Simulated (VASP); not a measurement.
# LiAu10 in VASP: relaxation of the atoms with PBE

Aim: the relaxation of the atoms of LiAu10 with PBE.

Everything below comes from runs of VASP 6.6.1. Logs are shortened: lines on timing, memory, paths and dates and some standing lists are left out, and cuts for length are marked.

## 1. The cell of the first run

The cell holds a slab with vacuum, 11 atoms: a = 4.080 Å, b = 5.770 Å, c = 23.773 Å, α = 90.00°, β = 90.00°, γ = 90.00°.

## 2. Relaxation of the atoms, PBE

INCAR

```
PREC     = Accurate       # precision mode
ENCUT    = 520            # plane-wave cutoff, eV
EDIFF    = 1E-6           # SCF threshold, eV
ISMEAR   = -1             # smearing method
SIGMA    = 0.1            # smearing width, eV
LREAL    = F              # projectors in reciprocal space
LASPH    = T              # aspherical terms in the spheres
NELM     = 80             # most SCF steps
ALGO     = Normal         # electronic algorithm
ISIF     = 2              # what is computed and relaxed
LWAVE    = F              # write WAVECAR
LCHARG   = F              # write CHGCAR
LDIPOL   = T            
IDIPOL   = 3            
DIPOL    = 0.5 0.5 0.494
GGA      = PE             # functional
IBRION   = 2              # ionic algorithm
NSW      = 100            # ionic steps
EDIFFG   = -0.015         # ionic threshold
KPAR     = 4
```

KPOINTS

```
Automatic mesh
0
Gamma
  7 5 1
```

POSCAR

```
LiAu10
1.0
    4.0800000000      0.0000000000      0.0000000000
    0.0000000000      5.7699913345      0.0000000000
    0.0000000000      0.0000000000     23.7729788718
Au Li
10 1
Selective dynamics
Direct
    0.0000000000      0.0000000000      0.3575487971  F F F
    0.0000000000      0.5000000000      0.3575487971  F F F
    0.5000000000      0.2500000000      0.4182268401  F F F
    0.5000000000      0.7500000000      0.4182268401  F F F
    0.0000000000      0.0000000000      0.4789048831  T T T
    0.0000000000      0.5000000000      0.4789048831  T T T
    0.5000000000      0.2500000000      0.5395829261  T T T
    0.5000000000      0.7500000000      0.5395829261  T T T
    0.0000000000      0.0000000000      0.6002609690  T T T
    0.0000000000      0.5000000000      0.6002609690  T T T
    0.5000000000      0.2500000000      0.6424512029  T T T
```

Potentials or basis: VASP PAW PBE potentials, release 64 (Au, Li_sv).

Command:

```
$ cat potpaw_PBE.64/Au/POTCAR potpaw_PBE.64/Li_sv/POTCAR > POTCAR
$ mpirun -np 4 vasp_std > vasp.out
```

OUTCAR:

```text
PREC = Accurate
   ENCUT = 520
   EDIFF = 1E-6
   ISMEAR = -1
   LREAL = F
   LASPH = T
   NELM = 80
   ISIF = 2
   GGA = PE
   IBRION = 2
   NSW = 100
   EDIFFG = -0.015

 ion  position               nearest neighbor table
   1  0.000  0.000  0.358-   2 2.88   2 2.88   4 2.88   3 2.88   3 2.88   4 2.88   5 2.88
   2  0.000  0.500  0.358-   1 2.88   1 2.88   4 2.88   3 2.88   3 2.88   4 2.88   6 2.88
   3  0.500  0.250  0.418-   4 2.88   4 2.88   1 2.88   2 2.88   1 2.88   2 2.88   6 2.88   5 2.88
                             5 2.88   6 2.88   7 2.88
   4  0.500  0.750  0.418-   3 2.88   3 2.88   1 2.88   2 2.88   1 2.88   2 2.88   6 2.88   5 2.88
                             5 2.88   6 2.88   8 2.88
   5  0.000  0.000  0.479-   9 2.88   6 2.88   6 2.88   7 2.88   8 2.88   4 2.88   3 2.88   3 2.88
                             4 2.88   7 2.88   8 2.88   1 2.88
   6  0.000  0.500  0.479-  10 2.88   5 2.88   5 2.88   7 2.88   8 2.88   4 2.88   3 2.88   3 2.88
                             4 2.88   7 2.88   8 2.88   2 2.88
   7  0.500  0.250  0.540-  11 2.45  10 2.88   9 2.88   9 2.88  10 2.88   8 2.88   8 2.88   5 2.88
                             6 2.88   6 2.88   5 2.88   3 2.88
   8  0.500  0.750  0.540-   9 2.88  10 2.88   9 2.88  10 2.88   7 2.88   7 2.88   5 2.88   6 2.88
                             5 2.88   6 2.88   4 2.88
   9  0.000  0.000  0.600-  11 2.69  11 2.69   5 2.88   7 2.88   7 2.88   8 2.88   8 2.88  10 2.88
                            10 2.88
  10  0.000  0.500  0.600-  11 2.69  11 2.69   6 2.88   7 2.88   7 2.88   8 2.88   8 2.88   9 2.88
                             9 2.88
  11  0.500  0.250  0.642-   7 2.45   9 2.69  10 2.69   9 2.69  10 2.69

  LATTYP: Found a simple orthorhombic cell.
 ALAT       =     4.0800000000
 B/A-ratio  =     1.4142135624
 C/A-ratio  =     5.8267105078

  Lattice vectors:

 A1 = (   4.0800000000,   0.0000000000,   0.0000000000)
 A2 = (   0.0000000000,   5.7699913345,   0.0000000000)
 A3 = (   0.0000000000,   0.0000000000,  23.7729788718)

Analysis of symmetry for initial positions (statically):
=====================================================================
 Subroutine PRICEL returns:
 Original cell was already a primitive cell.

 Routine SETGRP: Setting up the symmetry group for a
 simple orthorhombic supercell.

 Subroutine GETGRP returns: Found  4 space group operations
 (whereof  2 operations were pure point group operations)
 out of a pool of  8 trial point group operations.

The static configuration has the point symmetry C_1h.
 The point group associated with its full space group is C_2v.

Analysis of symmetry for dynamics (positions and initial velocities):
=====================================================================
 Subroutine PRICEL returns:
 Original cell was already a primitive cell.

 Routine SETGRP: Setting up the symmetry group for a
 simple orthorhombic supercell.

 Subroutine GETGRP returns: Found  4 space group operations
 (whereof  2 operations were pure point group operations)
 out of a pool of  8 trial point group operations.

The dynamic configuration has the point symmetry C_1h.
 The point group associated with its full space group is C_2v.

Analysis of constrained symmetry for selective dynamics:
=====================================================================
 Subroutine PRICEL returns:
 Original cell was already a primitive cell.

 Routine SETGRP: Setting up the symmetry group for a
 simple orthorhombic supercell.

 Subroutine GETGRP returns: Found  4 space group operations
 (whereof  2 operations were pure point group operations)
 out of a pool of  8 trial point group operations.

The constrained configuration has the point symmetry C_1h.
 The point group associated with its full space group is C_2v.

 Subroutine INISYM returns: Found  4 space group operations
 (whereof  2 operations are pure point group operations),
 and found     1 'primitive' translations

----------------------------------------------------------------------------------------

                                     Primitive cell

  volume of cell :     559.6531

  direct lattice vectors                    reciprocal lattice vectors
     4.080000000  0.000000000  0.000000000     0.245098039  0.000000000  0.000000000
[... 68 lines left out ...]
  0.428571  0.200000  0.000000      4.000000
  0.000000  0.400000  0.000000      2.000000
  0.142857  0.400000  0.000000      4.000000
  0.285714  0.400000  0.000000      4.000000
  0.428571  0.400000  0.000000      4.000000
   k-points           NKPTS =     12   k-points in BZ     NKDIM =     12   number of bands    NBANDS=     67
   number of dos      NEDOS =    301   number of ions     NIONS =     11
   total plane-waves  NPLWV = 259200
   dimension x,y,z NGX =    30 NGY =   48 NGZ =  180
   dimension x,y,z NGXF=    60 NGYF=   96 NGZF=  360
   ions per type =              10   1
   NGX,Y,Z   is equivalent  to a cutoff of  12.22, 13.83, 12.59 a.u.
   NGXF,Y,Z  is equivalent  to a cutoff of  24.45, 27.66, 25.18 a.u.
 SYSTEM =  unknown system
   PREC   = accura    normal or accurate (medium, high low for compatibility)
   ISTART =      0    job   : 0-new  1-cont  2-samecut
   ICHARG =      2    charge: 1-file 2-atom 10-const
   ISPIN  =      1    spin polarized calculation?
   LNONCOLLINEAR =      F non collinear calculations
   LSORBIT =      F    spin-orbit coupling
   LASPH  =      T    aspherical Exc in radial PAW
   ENCUT  =  520.0 eV  38.22 Ry    6.18 a.u.   7.59 10.73 44.20*2*pi/ulx,y,z
   NELM   =     80;   NELMIN=  2; NELMDL= -5     # of ELM steps
   EDIFF  = 0.1E-05   stopping-criterion for ELM
   LREAL  =      F    real-space projection
   EDIFFG = -.1E-01   stopping-criterion for IOM
   NSW    =    100    number of steps for IOM
   IBRION =      2    ionic relax: 0-MD 1-quasi-New 2-CG
   NFREE  =      1    steps in history (QN), initial steepest desc. (CG)
   ISIF   =      2    stress and relaxation
   ISYM   =      2    0-nonsym 1-usesym 2-fastsym
   POTIM  = 0.5000    time-step for ionic-motion
   TEBEG  =    0.0;   TEEND  =   0.0 temperature during run
   PSTRESS=    0.0 pullay stress
   NELECT =     113.0000    total number of electrons
   NUPDOWN=      -1.0000    fix difference up-down
   EMIN   =  10.00;   EMAX   =-10.00  energy-range for DOS
   EFERMI =   0.00;   METHOD = LEGACY
   ISMEAR =    -1;   SIGMA  =   0.10  broadening in eV -4-tet -1-fermi 0-gaus
   EFERMI_NEDOS =   21; number of points for ismear=-14 and -15
   IALGO  =     38    algorithm
   IMIX   =      4    mixing-type and parameters
     AMIX     =   0.40;   BMIX     =  1.00
     AMIX_MAG =   1.60;   BMIX_MAG =  1.00
  volume/ion in A,a.u.               =      50.88       343.34
  Fermi-wavevector in a.u.,A,eV,Ry     =   0.960420  1.814931 12.550112  0.922407
  Thomas-Fermi vector in A             =   2.089703
   LORBIT       =      0    0 simple, 1 ext, 2 COOP (PROOUT), +10 PAW based schemes
   GGA     = PE    functional components
   LHFCALC =     F    Hartree Fock is set to
   AEXX    =    0.0000 exact exchange contribution
   IVDW    =     0    specifies the selected vdW correction
   LEPSILON=     F    determine dielectric tensor
   LRPA    =     F    only Hartree local field effects (RPA)
 conjugate gradient relaxation of ions
 non-spin polarized calculation
  energy-cutoff  :      520.00
  volume of cell :      559.65
 maximum number of plane-waves:     15115
   NGX = 15   NGY = 21   NGZ = 89

 dipolmoment           0.000000      0.000000      0.356278 electrons x Angstroem

--------------------------------------- Ionic step        1  -------------------------------------------

 number of electron     112.9999983 magnetization

 Free energy of the ion-electron system (eV)
  ---------------------------------------------------
  ext. energy  EPLUGINS =         0.00000000
  ---------------------------------------------------
  free energy    TOTEN  =       -32.56932360 eV

  energy without entropy =      -32.46538019  energy(sigma->0) =      -32.51735190

------------------------ aborting loop because EDIFF is reached ----------------------------------------

  FORCE on cell =-STRESS in cart. coord.  units (eV):
  Direction    XX          YY          ZZ          XY          YZ          ZX
  --------------------------------------------------------------------------------------
  -------------------------------------------------------------------------------------
  Total        4.0435232     -0.2464918      6.6716080      0.0000000      0.0000000      0.0000000
  in kB       11.5758154     -0.7056578     19.0995077      0.0000000      0.0000000      0.0000000
  external PRESSURE =       9.9898884 kB  Pullay stress =       0.0000000 kB
[... 116 lines left out ...]
  FREE ENERGIE OF THE ION-ELECTRON SYSTEM (eV)
  ---------------------------------------------------
  free  energy   TOTEN  =       -32.6689438935 eV

  energy  without entropy=      -32.5632156737  energy(sigma->0) =      -32.61607978

[... ionic steps 4 to 11 ...]

--------------------------------------- Ionic step       12  -------------------------------------------

 number of electron     112.9999980 magnetization

------------------------ aborting loop because EDIFF is reached ----------------------------------------
[... 85 lines left out ...]
--------------------------------------- Ionic step       14  -------------------------------------------

 number of electron     112.9999981 magnetization

 dipolmoment           0.000000      0.000000     -0.212716 electrons x Angstroem

 Free energy of the ion-electron system (eV)
  ---------------------------------------------------
  ext. energy  EPLUGINS =         0.00000000
  ---------------------------------------------------
  free energy    TOTEN  =       -32.80019468 eV

  energy without entropy =      -32.69455471  energy(sigma->0) =      -32.74737469

 E-fermi :   0.0922     XC(G=0):  -4.9078

 val. band max:        0.0343338730   @ k =   0.1429   0.0000   0.0000
 cond. band min:       0.1184787093   @ k =   0.0000   0.2000   0.0000
 fundamental gap:      0.0841448364
 Fermi energy:         0.0921822918

 k-point     1 :       0.0000    0.0000    0.0000
  band No.  band energies     occupation
      1     -46.5682      2.00000
      2      -8.6328      2.00000
      3      -7.1415      2.00000
      4      -6.2844      2.00000
      5      -6.2496      2.00000
      6      -6.1306      2.00000
[... 829 lines left out ...]
     66       4.2274      0.00000
     67       5.2301      0.00000

------------------------ aborting loop because EDIFF is reached ----------------------------------------

 vacuum level on the upper side and lower side of the slab       (xc-potential included)        -0.804         0.794

  FORCE on cell =-STRESS in cart. coord.  units (eV):
  Direction    XX          YY          ZZ          XY          YZ          ZX
  --------------------------------------------------------------------------------------
  -------------------------------------------------------------------------------------
  Total       -1.2168766     -6.5357735     -0.7543635      0.0000000      0.0000000      0.0000000
  in kB       -3.4836796    -18.7106403     -2.1595950      0.0000000      0.0000000      0.0000000
  external PRESSURE =      -8.1179716 kB  Pullay stress =       0.0000000 kB
[... 26 lines left out ...]
  FREE ENERGIE OF THE ION-ELECTRON SYSTEM (eV)
  ---------------------------------------------------
  free  energy   TOTEN  =       -32.8001946766 eV

  energy  without entropy=      -32.6945547087  energy(sigma->0) =      -32.74737469

 reached required accuracy - stopping structural energy minimisation

 vacuum level on the upper side and lower side of the slab         3.370         5.005
```

Wall time 37 min (4 MPI ranks of Intel Xeon Platinum 8488C (Sapphire Rapids), shared host); peak memory 0.81 GiB.

What came out:

```
Free energy               : -32.8002 eV
Energy gained by relaxing : 21.0 meV/atom
Ionic steps               : 14
Band gap on the k mesh    : zero (an odd number of electrons rules out a gap without spin polarisation)
```

The path:
```
step  energy change (eV)  largest force on free atoms (eV/Å)  pressure (GPa)
   1              0.0000                              0.6763            1.00
   2             -0.0435                              0.5289            0.87
   3             -0.0996                              0.3680            0.55
   4             -0.1393                              0.2557            0.36
   5             -0.1797                              0.3984           -0.08
   6             -0.2033                              0.2868           -0.30
   7             -0.2147                              0.2477           -0.59
   8             -0.2239                              0.0979           -0.67
   9             -0.2260                              0.1089           -0.73
  10             -0.2292                              0.0669           -0.77
  11             -0.2303                              0.0381           -0.81
  12             -0.2307                              0.0181           -0.81
  13             -0.2307                              0.0176           -0.81
  14             -0.2309                              0.0127           -0.81
```

Final structure:
```xyz
11
Lattice="4.0800 0.0000 0.0000 0.0000 5.7700 0.0000 0.0000 0.0000 23.7730" Properties=species:S:1:pos:R:3 pbc="T T T"
Au    0.0000    0.0000    8.5000
Au    0.0000    2.8850    8.5000
Au    2.0400    1.4425    9.9425
Au    2.0400    4.3275    9.9425
Au    0.0000    5.7546   11.4933
Au    0.0000    2.9004   11.4933
Au    2.0400    1.4425   12.9828
Au    2.0400    4.3275   13.1148
Au    0.0000    0.0115   14.5396
Au    0.0000    2.8735   14.5396
Li    2.0400    1.4425   15.6665
```

Caveat: the cutoff is under 1.25 times the usual one of these potentials, so pressure, stress and relaxed cells hold a basis-set (Pulay) error; spin-orbit coupling is left out, which moves the levels of the heavy elements.

The gap in the log of VASP goes by the Fermi energy; the results here count the filled bands.